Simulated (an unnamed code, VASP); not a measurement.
# Cross-check of SnO2 between VASP and the unnamed code, part 2 of 2

Aim: how closely do two programs agree when they are given the same cell, functional and k mesh? The cell is taken from a series of runs on this material, whose earlier steps may have relaxed, scaled, displaced or heated it; both programs get it as it stands.

VASP 6.6.1 and the unnamed code.

So far: The structure; VASP: single point, PBEsol; the unnamed code: single point, PBEsol; Comparison; the unnamed code: single point, r2SCAN.

## Step 6: VASP: single point, r2SCAN

Level of this step: r2SCAN; plane waves and PAW (Sn_d, O) (VASP).

The same cell, functional and mesh now go to VASP, with its own data sets.

INCAR

```
SYSTEM = SnO2
PREC = Accurate
ENCUT = 580
EDIFF = 1E-06
NELM = 120
ISMEAR = 0
SIGMA = 0.01
LREAL = .FALSE.
ALGO = Normal
METAGGA = R2SCAN
LASPH = .TRUE.
NBANDS = 19
LORBIT = 11
LWAVE = .FALSE.
LCHARG = .FALSE.
ISIF = 2
LDIPOL = .TRUE.
IDIPOL = 3
DIPOL = 0.5 0.5 0.5
LVHAR = .TRUE.
GGA_COMPAT = .FALSE.
EFERMI = MIDGAP
NELMDL = -8
LMIXTAU = .TRUE.
KPAR = 2
```

POSCAR

```
SnO2
1.0
    3.0633657874      0.0000000000      0.0000000000
   -1.5316828937      2.6529525930      0.0000000000
    0.0000000000      0.0000000000     28.1000000000
Sn O
1 2
Direct
    0.3333333333      0.6666666667      0.5000000000
    0.6666666666      0.3333333334      0.5434533073
    0.6666666666      0.3333333334      0.4565466927
```

KPOINTS

```
Automatic mesh
0
Gamma
9 9 1
0 0 0
```

PAW data sets: Sn_d and O (PBE family, release 64).

The run is started by

```bash
$ mpirun -np 2 vasp_std
```

Numbers of over 12 decimals in the logs are rounded to 6 here.

Log:

```text
[banner, memory and clock lines left out]
running    2 mpi-ranks, on    1 nodes
[...]
[... a notice as in an earlier step ...]

 LDA part: xc-table for (None), standard interpolation
 POSCAR, INCAR and KPOINTS ok, starting setup
[...]
entering main loop
       N       E                     dE             d eps       ncg     rms          rms(c)
DAV:   1     0.246383757158E+03    0.24638E+03   -0.12412E+04   480   0.127E+03
DAV:   2    -0.916754020343E+01   -0.25555E+03   -0.24576E+03   626   0.302E+02
DAV:   3    -0.482361720225E+02   -0.39069E+02   -0.38466E+02   590   0.143E+02
DAV:   4    -0.494322851523E+02   -0.11961E+01   -0.11953E+01   626   0.306E+01
[...]
DAV: 105    -0.399135710717E+02    0.22003E-05   -0.46051E-08   511   0.200E-03    0.303E-03
DAV: 106    -0.399135669422E+02    0.41295E-05   -0.16457E-07   360   0.476E-03    0.299E-03
DAV: 107    -0.399135670568E+02   -0.11464E-06   -0.11078E-06   360   0.121E-02
   1 F= -.39913567E+02 E0= -.39913567E+02  d E =0.000000E+00
```

From OUTCAR (step 6):

```text
  Total        0.1857949      0.1857949     -0.6353939      0.0000000      0.0000000      0.0000000
  in kB        1.3034959      1.3034959     -4.4577834      0.0000000      0.0000000      0.0000000
  external PRESSURE =      -0.6169306 kB  Pullay stress =       0.0000000 kB

 POSITION                                       TOTAL-FORCE (eV/Angst)
 -----------------------------------------------------------------------------------
     -0.00000      1.76864     14.05000         0.000000      0.000000      0.000000
      1.53168      0.88432     15.27104        -0.000000     -0.000000     -0.233502
      1.53168      0.88432     12.82896         0.000000      0.000000      0.233502
 -----------------------------------------------------------------------------------
    total drift:                                0.000001     -0.000001     -0.000000

  FREE ENERGIE OF THE ION-ELECTRON SYSTEM (eV)
  ---------------------------------------------------
  free  energy   TOTEN  =       -39.9135670568 eV

  energy  without entropy=      -39.9135670568  energy(sigma->0) =      -39.91356706

[... 1 part as in an earlier step ...]

[... 2 further parts left out ...]
[key lines of the parts left out:]
E-fermi :  -6.0659
```

## Step 7: Side by side

What differs besides the data sets and the points named for the pairs above, as far as they apply: VASP keeps PBE cores, the unnamed code makes them for the functional; fixed occupations in the unnamed code, narrow Gaussian smearing in VASP; the cutoff is 500 eV in the unnamed code and 580 eV in VASP. Total energies have different zeros and are not compared.

The two programs side by side:

```csv
quantity,unnamed code,VASP,difference
gap on the k mesh (eV),1.109,1.092,+0.017
```

Forces (eV/Å; atoms numbered as in POSCAR):

```csv
atom,"unnamed code x, y, z","VASP x, y, z"
Sn1,"0.000, 0.000, 0.000","0.000, 0.000, 0.000"
O2,"0.000, 0.000, -0.350","0.000, 0.000, -0.234"
O3,"0.000, 0.000, 0.350","0.000, 0.000, 0.234"
```

The forces differ by 55 meV/Å r.m.s., which is 50.0 % of the r.m.s. force of 0.110 eV/Å (both taken over all components). A gap on the mesh is an upper bound, since the band edges may lie between its points. Where the cell holds vacuum, a pressure given here is an average over it and none of the material.

## Step 8: unnamed code: single point, PBEsol, spin-orbit coupling

A single point takes one fixed geometry, so differences don't come from the geometry; what else differs is listed under the comparison.

The cell is taken from a series of runs on this material, whose earlier steps may have relaxed, scaled, displaced or heated it; both programs get it as it stands.

input.yaml

```yaml
crystal:
  lattice:
    - [3.0633657874, 0.0, 0.0]
    - [-1.5316828937, 2.652952593, 0.0]
    - [0.0, 0.0, 28.1]
  atoms:
    - { symbol: Sn, position: [0.3333333333, 0.6666666667, 0.5] }
    - { symbol: O, position: [0.6666666667, 0.3333333333, 0.5434533073] }
    - { symbol: O, position: [0.6666666667, 0.3333333333, 0.4565466927] }
  periodic: [true, true, false]
kpoints:
  mp_grid: { grid: [9, 9, 1] }
  band_path:
    path:
      - [0, 0, 0]
      - [0.5, 0, 0]
      - [0.3333333333333, 0.3333333333333, 0]
      - [0, 0, 0]
    npoints: 10
hamiltonian:
  xc: pbesol
  pseudopotentials: { kind: paw_fr, paw: { folder: soft_1 }, xc_functional: pbe }
scf:
  occupations: { method: fermi_dirac, width: 0.02 }
  n_extra_bands: 10
magnetization:
  noncollinear: true
  spin_orbit: true
output:
  eigenvalues: true
  forces: true
  stress: true
```

The run is started by

```bash
$ dft run input.yaml --threads 8 --pin off --max-ram 17510MiB --backend cpu --events-out ev --progress --plain --runs-dir out
```

Log:

```text
[...]
non-collinear run that drives no moment, with spin-orbit: no starting moment large enough to seed its density (crystal.atoms[].spin), no starting occupations that ask for one, no magnetisation constraint and no magnetic field, so the semilocal B_xc is pinned to zero
Crystal: 3 atoms, lattice volume = 228.368 Å³
[...]
k-point 1: bands = [... 22 lower, -9.3537, -9.3537, -9.1591, -9.1591, -7.1200, -7.1200, -2.1286, -2.1286, ... 6 higher]
  k-point 2: bands = [... 22 lower, -9.4051, -9.4051, -8.9704, -8.9704, -6.0618, -6.0618, -1.1446, -1.1446, ... 6 higher]
  k-point 11: bands = [... 22 lower, -10.5064, -10.4997, -8.5134, -8.5086, -3.7330, -3.5902, -3.5830, -3.5647, ... 6 higher]
  ° read free of the cell's end (the report's vacuum.weakly_bound_levels)
[key lines of the parts left out:]
SCF converged after 8 iterations
Magnetization: |M| = 0.0000 μB,  M = (+0.0000, +0.0000, +0.0000) μB
Free energy (F): -7071.694602 eV
Fermi energy:    -8.147174 eV
P = ½ c Tr σ = 0.0077 N/m
```

The job ended after 9.7 s (8 threads of Arm Neoverse V2, shared host; peak memory 1.4 GiB).

## Step 9: VASP: single point, PBEsol, spin-orbit coupling

The same cell, functional, mesh and smearing now go to VASP, with its own data sets.

INCAR

```
SYSTEM = SnO2
PREC = Accurate
ENCUT = 520
EDIFF = 1E-06
NELM = 200
ISMEAR = -1
SIGMA = 0.02
LREAL = .FALSE.
ALGO = Normal
GGA = PS
LNONCOLLINEAR = .TRUE.
MAGMOM = 0 0 0 0 0 0 0 0 0
NBANDS = 38
GGA_COMPAT = .FALSE.
LASPH = .TRUE.
LSORBIT = .TRUE.
LORBIT = 11
LWAVE = .FALSE.
LCHARG = .FALSE.
ISIF = 2
LDIPOL = .TRUE.
IDIPOL = 3
DIPOL = 0.5 0.5 0.5
LVHAR = .TRUE.
EFERMI = MIDGAP
NELMDL = -8
KPAR = 2
```

POSCAR is that of step 6.

KPOINTS is that of step 6.

The run is started by

```bash
$ mpirun -np 2 vasp_ncl
```

Log:

```text
[banner, memory and clock lines left out]
running    2 mpi-ranks, on    1 nodes
[...]
[... a notice as in an earlier step ...]

 LDA part: xc-table for (Slater+PW92), standard interpolation
 POSCAR, INCAR and KPOINTS ok, starting setup
[...]
entering main loop
       N       E                     dE             d eps       ncg     rms          rms(c)
DAV:   1     0.254175837408E+03    0.25418E+03   -0.11461E+04  1660   0.115E+03
DAV:   2     0.236031877475E+02   -0.23057E+03   -0.22011E+03  1964   0.297E+02
DAV:   3    -0.187722151100E+02   -0.42375E+02   -0.41929E+02  1864   0.151E+02
DAV:   4    -0.204329326776E+02   -0.16607E+01   -0.16503E+01  1970   0.365E+01
[...]
DAV:  22    -0.178604253308E+02   -0.20429E-05   -0.55925E-08  1234   0.232E-03    0.299E-04
DAV:  23    -0.178604266322E+02   -0.13014E-05   -0.40048E-08  1218   0.115E-03    0.185E-04
DAV:  24    -0.178604269605E+02   -0.32836E-06   -0.87289E-09  1336   0.848E-04
   1 F= -.17860427E+02 E0= -.17860427E+02  d E =-.242620E-08  mag=    -0.0000    -0.0000    -0.0000
```

Hardware: 2 MPI ranks of Intel Xeon 6975P-C (Granite Rapids), shared host.

OUTCAR, selected parts (step 9):

```text
  Total        0.2194311      0.2194311      0.1332164      0.0000000      0.0000000     -0.0000000
  in kB        1.5394799      1.5394799      0.9346168      0.0000000      0.0000000     -0.0000000
  external PRESSURE =       1.3378588 kB  Pullay stress =       0.0000000 kB

 POSITION                                       TOTAL-FORCE (eV/Angst)
 -----------------------------------------------------------------------------------
     -0.00000      1.76864     14.05000         0.000000      0.000000      0.000000
      1.53168      0.88432     15.27104        -0.000000     -0.000000      0.079862
      1.53168      0.88432     12.82896        -0.000000     -0.000000     -0.079862
 -----------------------------------------------------------------------------------
    total drift:                                0.000001     -0.000000     -0.000000

  FREE ENERGIE OF THE ION-ELECTRON SYSTEM (eV)
  ---------------------------------------------------
  free  energy   TOTEN  =       -17.8604269605 eV

  energy  without entropy=      -17.8604269581  energy(sigma->0) =      -17.86042696

 magnetization (x)
# of ion       s       p       d       tot
------------------------------------------
    1        0.000  -0.000  -0.000   0.000
    2        0.000  -0.000   0.000  -0.000
    3       -0.000   0.000   0.000   0.000
--------------------------------------------------
tot          0.000  -0.000  -0.000   0.000

 magnetization (y)
# of ion       s       p       d       tot
------------------------------------------
    1        0.000  -0.000   0.000   0.000
    2        0.000   0.000   0.000   0.000
    3        0.000   0.000   0.000   0.000
--------------------------------------------------
tot          0.000   0.000   0.000   0.000

 magnetization (z)
# of ion       s       p       d       tot
------------------------------------------
    1        0.000   0.000  -0.000  -0.000
    2       -0.000  -0.000   0.000  -0.000
    3       -0.000  -0.000   0.000  -0.000
--------------------------------------------------
tot          0.000  -0.000  -0.000  -0.000

[... 1 part as in an earlier step ...]

[... 2 further parts left out ...]
[key lines of the parts left out:]
E-fermi :  -5.8750
```

## Step 10: Comparison

What differs besides the data sets and the points named for the pairs above, as far as they apply: spin-orbit coupling enters by fully relativistic files in the unnamed code and inside the spheres in VASP. Total energies have different zeros and are not compared.

The two programs side by side:

```csv
quantity,unnamed code,VASP,difference
gap on the k mesh (eV),0.694,0.661,+0.033
```

Forces (eV/Å; atoms numbered as in POSCAR):

```csv
atom,"unnamed code x, y, z","VASP x, y, z"
Sn1,"0.000, 0.000, 0.000","0.000, 0.000, 0.000"
O2,"0.000, 0.000, -0.001","0.000, 0.000, 0.080"
O3,"0.000, 0.000, 0.001","0.000, 0.000, -0.080"
```

The forces differ by 38 meV/Å r.m.s., where the r.m.s. force is 0.000 eV/Å in the unnamed code and 0.038 eV/Å in VASP: the atoms lie near their places of rest in the unnamed code, so a percentage would say little (all taken over all components). A gap on the mesh is an upper bound, since the band edges may lie between its points. Where the cell holds vacuum, a pressure given here is an average over it and none of the material.

## Step 11: Summary of results

- r.m.s. force difference (single point, PBEsol): 38 meV/Å
- r.m.s. force difference (single point, r2SCAN): 55 meV/Å
- r.m.s. force difference (single point, PBEsol, spin-orbit coupling): 38 meV/Å

**Reading.** The r.m.s. force difference is 55 meV/Å (single point, r2SCAN), beyond the 12 meV/Å picked in this series as the mark of a large difference. What causes the difference of the single point, PBEsol pair stays open here. What causes the difference of the single point, r2SCAN pair stays open here. What causes the difference of the single point, PBEsol, spin-orbit coupling pair stays open here. Such differences can come from data sets, numerical settings and the points named under the comparisons, not from the functional's error against experiment.

[Lines on the potential files, build, host, timing and source positions are cut from VASP's logs without a mark.]

[Logs are printed without paths, hosts, clocks, repeated set-up lines and the standing remarks that a program may print on its own settings, such as how far it seeks lower states.]

[Hosts, paths, dates, database ids (printed as entryN), source tags and the programs' standing remarks are cut or masked in the printed files.]

[VASP runs that did not converge can be left out without a line of their own.]
